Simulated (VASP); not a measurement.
# GdP (rocksalt type) (Fm-3m) in VASP: further runs

The runs below take GdP (rocksalt type) through single point, with PBEsol.

Program: VASP 6.6.1. These are calculated values, not measurements. Logs are shortened: lines on timing, memory, paths and dates and some standing lists are left out, and cuts for length are marked.

## Step 1: The cell of the first run

Symmetry: Fm-3m, No. 225, cubic system. Conventional cell: a = 4.486 Å, b = 4.486 Å, c = 4.486 Å, α = 90.00°, β = 90.00°, γ = 90.00°. Gd (site symmetry m-3m) has 6 P at 2.24 Å within 3.0 Å. Within 3.0 Å of P (site symmetry m-3m) lie 6 Gd at 2.24 Å.

## Step 2: Single point, PBEsol, collinear spin, ferromagnetic start (11.29 Å³/atom)

INCAR

```
SYSTEM = GdP
PREC = Accurate
ENCUT = 520
EDIFF = 1E-7
ISMEAR = -1
SIGMA = 0.05
LREAL = .FALSE.
LASPH = .TRUE.
NELM = 150
ALGO = Normal
ISIF = 2
LWAVE = .FALSE.
LCHARG = .FALSE.
ISPIN = 2
MAGMOM = 7 0
LORBIT = 11
LMAXMIX = 6
GGA = PS
NBANDS = 22
```

KPOINTS

```
Automatic mesh
0
G
  13 13 13
  0 0 0
```

POSCAR

```
GdP
1.0
    0.0000000000      2.2431731003      2.2431731003
    2.2431731003      0.0000000000      2.2431731003
    2.2431731003      2.2431731003      0.0000000000
Gd P
1 1
Direct
    0.0000000000      0.0000000000      0.0000000000
    0.5000000000      0.5000000000      0.5000000000
```

Potentials or basis: VASP PAW PBE potentials, release 64 (Gd, P).

Started as:

```sh
$ cat potpaw_PBE.64/Gd/POTCAR potpaw_PBE.64/P/POTCAR > POTCAR
$ mpirun -np 1 vasp_std > vasp.out
```

OUTCAR:

```text
SYSTEM = GdP
   PREC = Accurate
   ENCUT = 520
   EDIFF = 1E-7
   ISMEAR = -1
   LREAL = .FALSE.
   LASPH = .TRUE.
   NELM = 150
   ISIF = 2
   ISPIN = 2
   LORBIT = 11
   GGA = PS

 ion  position               nearest neighbor table
   1  0.000  0.000  0.000-   2 2.24   2 2.24   2 2.24   2 2.24   2 2.24   2 2.24
   2  0.500  0.500  0.500-   1 2.24   1 2.24   1 2.24   1 2.24   1 2.24   1 2.24

  LATTYP: Found a face centered cubic cell.
 ALAT       =     4.4863462006

  Lattice vectors:

 A1 = (   0.0000000000,   2.2431731003,   2.2431731003)
 A2 = (   2.2431731003,   0.0000000000,   2.2431731003)
 A3 = (   2.2431731003,   2.2431731003,   0.0000000000)

Analysis of symmetry for initial positions (statically):
=====================================================================
 Subroutine PRICEL returns:
 Original cell was already a primitive cell.

 Routine SETGRP: Setting up the symmetry group for a
 face centered cubic supercell.

 Subroutine GETGRP returns: Found 48 space group operations
 (whereof 48 operations were pure point group operations)
 out of a pool of 48 trial point group operations.

The static configuration has the point symmetry O_h .

Analysis of symmetry for dynamics (positions and initial velocities):
=====================================================================
 Subroutine PRICEL returns:
 Original cell was already a primitive cell.

 Routine SETGRP: Setting up the symmetry group for a
 face centered cubic supercell.

 Subroutine GETGRP returns: Found 48 space group operations
 (whereof 48 operations were pure point group operations)
 out of a pool of 48 trial point group operations.

The dynamic configuration has the point symmetry O_h .

Analysis of structural, dynamic, and magnetic symmetry:
=====================================================================
 Subroutine PRICEL returns:
 Original cell was already a primitive cell.

 Routine SETGRP: Setting up the symmetry group for a
 face centered cubic supercell.

 Subroutine GETGRP returns: Found 48 space group operations
 (whereof 48 operations were pure point group operations)
 out of a pool of 48 trial point group operations.

The overall configuration has the point symmetry O_h .

 Subroutine INISYM returns: Found 48 space group operations
 (whereof 48 operations are pure point group operations),
[... 114 lines left out ...]
   IMIX   =      4    mixing-type and parameters
     AMIX     =   0.40;   BMIX     =  1.00
     AMIX_MAG =   1.60;   BMIX_MAG =  1.00
  volume/ion in A,a.u.               =      11.29        76.17
  Fermi-wavevector in a.u.,A,eV,Ry     =   1.647320  3.112984 36.921632  2.713663
  Thomas-Fermi vector in A             =   2.736799
   LORBIT       =     11    0 simple, 1 ext, 2 COOP (PROOUT), +10 PAW based schemes
   GGA     = PS    functional components
   LHFCALC =     F    Hartree Fock is set to
   AEXX    =    0.0000 exact exchange contribution
   IVDW    =     0    specifies the selected vdW correction
   LEPSILON=     F    determine dielectric tensor
   LRPA    =     F    only Hartree local field effects (RPA)
 spin polarized calculation
  energy-cutoff  :      520.00
  volume of cell :       22.57
 maximum number of plane-waves:       620
   NGX = 11   NGY = 11   NGZ = 11

 number of electron      23.0000009 magnetization       6.8025474

 Free energy of the ion-electron system (eV)
  ---------------------------------------------------
  ext. energy  EPLUGINS =         0.00000000
  ---------------------------------------------------
  free energy    TOTEN  =       -12.55159174 eV

  energy without entropy =      -12.54375267  energy(sigma->0) =      -12.54767220

 E-fermi :  10.6590     XC(G=0): -14.4024

 val. band max:       10.6372256737   @ k =  -0.4615   0.4615   0.0769
 cond. band min:      10.6594652329   @ k =  -0.4615   0.3846   0.0769
 fundamental gap:      0.0222395591
 Fermi energy:        10.6589676314

 spin component 1

 k-point     1 :       0.0000    0.0000    0.0000
  band No.  band energies     occupation
      1     -32.9714      1.00000
      2      -9.7015      1.00000
      3      -9.7015      1.00000
      4      -9.7015      1.00000
      5      -1.6685      1.00000
      6       6.9210      1.00000
[... 589 lines left out ...]
     21      23.8705      0.00000
     22      26.0247      0.00000

 [... further k-points ...]

 spin component 2

 k-point     1 :       0.0000    0.0000    0.0000
  band No.  band energies     occupation
      1     -30.1767      1.00000
      2      -7.5836      1.00000
      3      -7.5835      1.00000
      4      -7.5835      1.00000
      5      -1.1444      1.00000
      6      10.0996      0.99999
[... 589 lines left out ...]
     21      24.6102      0.00000
     22      26.8915      0.00000

 [... further k-points ...]

------------------------ aborting loop because EDIFF is reached ----------------------------------------

  FORCE on cell =-STRESS in cart. coord.  units (eV):
  Direction    XX          YY          ZZ          XY          YZ          ZX
  --------------------------------------------------------------------------------------
  -------------------------------------------------------------------------------------
  Total       28.5374302     28.5374302     28.5374302      0.0000000      0.0000000      0.0000000
  in kB     2025.3826461   2025.3826461   2025.3826461      0.0000000      0.0000000      0.0000000
  external PRESSURE =    2025.3826461 kB  Pullay stress =       0.0000000 kB

 VOLUME and BASIS-vectors are now :
 -----------------------------------------------------------------------------
  energy-cutoff  :      520.00
  volume of cell :       22.57
      direct lattice vectors                 reciprocal lattice vectors
     0.000000000  2.243173100  2.243173100    -0.222898536  0.222898536  0.222898536
     2.243173100  0.000000000  2.243173100     0.222898536 -0.222898536  0.222898536
     2.243173100  2.243173100  0.000000000     0.222898536  0.222898536 -0.222898536

 POSITION                                       TOTAL-FORCE (eV/Angst)
 -----------------------------------------------------------------------------------
      0.00000      0.00000      0.00000         0.000000      0.000000     -0.000000
      2.24317      2.24317      2.24317         0.000000      0.000000      0.000000
 -----------------------------------------------------------------------------------
    total drift:                                0.000000     -0.000000     -0.000000

  FREE ENERGIE OF THE ION-ELECTRON SYSTEM (eV)
  ---------------------------------------------------
  free  energy   TOTEN  =       -12.5515917397 eV

  energy  without entropy=      -12.5437526684  energy(sigma->0) =      -12.54767220

 total charge

# of ion       s       p       d       f       tot
--------------------------------------------------
    1        2.106   5.695   1.584   7.013  16.398
    2        1.155   1.742   0.000   0.000   2.896
--------------------------------------------------
tot          3.261   7.437   1.584   7.013  19.294

 magnetization (x)

# of ion       s       p       d       f       tot
--------------------------------------------------
    1        0.003  -0.021   0.111   6.477   6.570
    2       -0.013  -0.025   0.000   0.000  -0.038
--------------------------------------------------
tot         -0.011  -0.046   0.111   6.477   6.531
```

Run time: 2.6 min. Hardware: 1 thread of Intel Xeon 6975P-C (Granite Rapids), shared host; peak memory 0.21 GiB.

What came out:

```
Free energy                                           : -12.5516 eV
Pressure                                              : 202.5 GPa
Net moment                                            : 6.80 μB per cell
Site moments                                          : Gd +6.57; P -0.04 μB
Valence electrons inside the program's atomic spheres : Gd 16.40; P 2.90
```

Caveat: the cell stands under pressure; the PAW data sets were made with another functional, which shifts forces and pressure a little; spin-orbit coupling is left out, which moves the levels of the heavy elements; a cell with one magnetic atom can't hold antiferromagnetic order, which such compounds often take; semilocal functionals describe open f shells poorly, which spoils levels, moments and volumes.

## Step 3: Single point, PBEsol, collinear spin, ferromagnetic start (13.54 Å³/atom)

This run uses another cell than the first one, of 13.54 Å³/atom.

INCAR

```
PREC = Accurate
ENCUT = 520
EDIFF = 1E-6
ISMEAR = -1
SIGMA = 0.05
LREAL = F
LASPH = T
NELM = 150
ALGO = Normal
ISIF = 2
LWAVE = F
LCHARG = F
ISPIN = 2
MAGMOM = 7 0
LORBIT = 11
LMAXMIX = 6
GGA = PS
NBANDS = 22
```

KPOINTS

```
Automatic mesh
0
Gamma
  13 13 13
```

POSCAR

```
GdP
1.0
    0.0000000000      2.3837271172      2.3837271172
    2.3837271172      0.0000000000      2.3837271172
    2.3837271172      2.3837271172      0.0000000000
Gd P
1 1
Direct
    0.0000000000      0.0000000000      0.0000000000
    0.5000000000      0.5000000000      0.5000000000
```

Potentials or basis: VASP PAW PBE potentials, release 64 (Gd, P).

Started as:

```sh
$ cat potpaw_PBE.64/Gd/POTCAR potpaw_PBE.64/P/POTCAR > POTCAR
$ mpirun -np 1 vasp_std > vasp.out
```

Wall time 4.9 min (1 thread of Intel Xeon 6975P-C (Granite Rapids), shared host); peak memory 0.24 GiB.

It converged, with:

```yaml
Free_energy: -16.8538 eV
Pressure: 110.4 GPa
Net_moment: 6.83 μB per cell
Site_moments: Gd +6.66; P -0.09 μB
Valence_electrons_inside_the_program's_atomic_spheres: Gd 15.89; P 2.81
```

Levels at points of the mesh, in eV from the Fermi level:
Spin up:
| k point | band 12 | band 13 | band 14 | band 15 | band 16 | band 17 | band 18 | band 19 |
| --- | --- | --- | --- | --- | --- | --- | --- | --- |
| (0.00, 0.00, 0.00) | -2.71 | 0.31 | 0.31 | 0.31 | 1.89 | 1.89 | 2.52 | 2.52 |
Spin down:
```csv
k point,band 6,band 7,band 8,band 9,band 10,band 11
"(0.00, 0.00, 0.00)",-0.30,-0.30,-0.30,0.90,0.90,0.90
```

Caveat: the cell stands under pressure; the PAW data sets were made with another functional, which shifts forces and pressure a little; spin-orbit coupling is left out, which moves the levels of the heavy elements; a cell with one magnetic atom can't hold antiferromagnetic order, which such compounds often take; semilocal functionals describe open f shells poorly, which spoils levels, moments and volumes. The state reached can hang on the start; a lower one may exist.

(Part 1 of 2 ends here.)
